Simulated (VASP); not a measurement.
Consider the following.

```
BN
1.0
    0.00000     1.79180     1.79180
    1.79180     0.00000     1.79180
    1.79180     1.79180     0.00000
B N
1 1
Direct
  0.00000   0.00000   0.00000
  0.25000   0.25000   0.25000
```

Calculation: LDA (Ceperley-Alder, Perdew-Zunger), VASP's LDA PAW potentials (set 64) (plane waves; VASP). Settings: 520 eV cut-off, 16×16×16 Γ-centred mesh, Gaussian smearing of 0.010 eV, potentials B N.

Give the direction-averaged independent-particle dielectric function (no local fields, no excitons; fine structure carries the noise of the k-mesh).

```
ħω (eV)     ε₁     ε₂
-------  -----  -----
0.00      4.71   0.00
0.60      4.72   0.00
1.20      4.75   0.00
1.90      4.80   0.00
2.50      4.87   0.00
3.20      4.97   0.00
3.80      5.09   0.00
4.50      5.27   0.00
5.10      5.47   0.00
5.70      5.72   0.00
6.40      6.11   0.00
7.00      6.57   0.00
7.70      7.34   0.00
8.30      8.44   0.00
9.00     10.97   1.12
9.60     12.65   3.23
10.20     9.95   7.25
10.90     8.78  11.50
11.50     7.49  15.72
12.20     1.20  19.42
12.80    -2.26   8.02
13.50    -3.66   5.72
14.10    -0.37   5.34
14.80    -1.19   8.44
```
ε₂ peaks at 10.9 eV (height 11.5), 11.5 eV (height 15.7), 12.1 eV (height 20.0), 13.0 eV (height 13.2), 14.4 eV (height 10.8); ε₁(0) averages 4.71, so the electronic refractive index below the gap tends to √4.71 = 2.17.

The compound is BN in the zinc blende structure. It was relaxed first.
